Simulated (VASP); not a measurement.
Here is the system:

```
CELL_PARAMETERS angstrom
      1.86660    -3.23305     0.00000
      1.86660     3.23305     0.00000
      0.00000     0.00000     5.93640
ATOMIC_POSITIONS crystal
  Zr 0.02441 0.03988 0.00000
  S  0.33333 0.66667 0.25000
  S  0.66667 0.33333 0.75000
```

Computed with PBE GGA, VASP's PBE PAW potentials (set 64) (plane waves; VASP 6.6.1). Numerical set-up: 400 eV cut-off, 5×5×3 Γ-centred mesh, Gaussian smearing of 0.050 eV, potentials Zr_sv S.

The ions are relaxed. Which structure does the run end with?

```
CELL_PARAMETERS angstrom
      1.86660    -3.23305     0.00000
      1.86660     3.23305     0.00000
      0.00000     0.00000     5.93640
ATOMIC_POSITIONS crystal
  Zr 0.00819 0.01342 0.99996
  S  0.34152 0.68023 0.23915
  S  0.67470 0.34623 0.76089
```
Space group P-3m1 (164), at a tolerance of 0.03 Å.

How much energy does the relaxation gain?

The energy (σ→0) changes by -18.2 meV/atom, in 9 ionic steps.

```json
[
 {"step": "1", "E(σ→0) (eV)": "-21.3328", "max force (eV/Å)": "0.607", "pressure (GPa)": "-3.16", "volume (Å³)": "71.65"},
 {"step": "2", "E(σ→0) (eV)": "-21.3623", "max force (eV/Å)": "0.351", "pressure (GPa)": "-1.95", "volume (Å³)": "71.65"},
 {"step": "3", "E(σ→0) (eV)": "-21.3764", "max force (eV/Å)": "0.249", "pressure (GPa)": "-0.31", "volume (Å³)": "71.65"},
 {"step": "4", "E(σ→0) (eV)": "-21.3814", "max force (eV/Å)": "0.168", "pressure (GPa)": "-0.38", "volume (Å³)": "71.65"},
 {"step": "5", "E(σ→0) (eV)": "-21.3855", "max force (eV/Å)": "0.148", "pressure (GPa)": "-0.42", "volume (Å³)": "71.65"},
 {"step": "6", "E(σ→0) (eV)": "-21.3856", "max force (eV/Å)": "0.165", "pressure (GPa)": "-0.42", "volume (Å³)": "71.65"},
 {"step": "7", "E(σ→0) (eV)": "-21.3872", "max force (eV/Å)": "0.064", "pressure (GPa)": "-0.56", "volume (Å³)": "71.65"},
 {"step": "8", "E(σ→0) (eV)": "-21.3873", "max force (eV/Å)": "0.035", "pressure (GPa)": "-0.54", "volume (Å³)": "71.65"},
 {"step": "9", "E(σ→0) (eV)": "-21.3874", "max force (eV/Å)": "0.009", "pressure (GPa)": "-0.60", "volume (Å³)": "71.65"}
]
```

The compound is ZrS2 in the 1T layered structure. In the starting cell atoms are displaced from their ideal sites. This run relaxes the ions in a fixed cell.
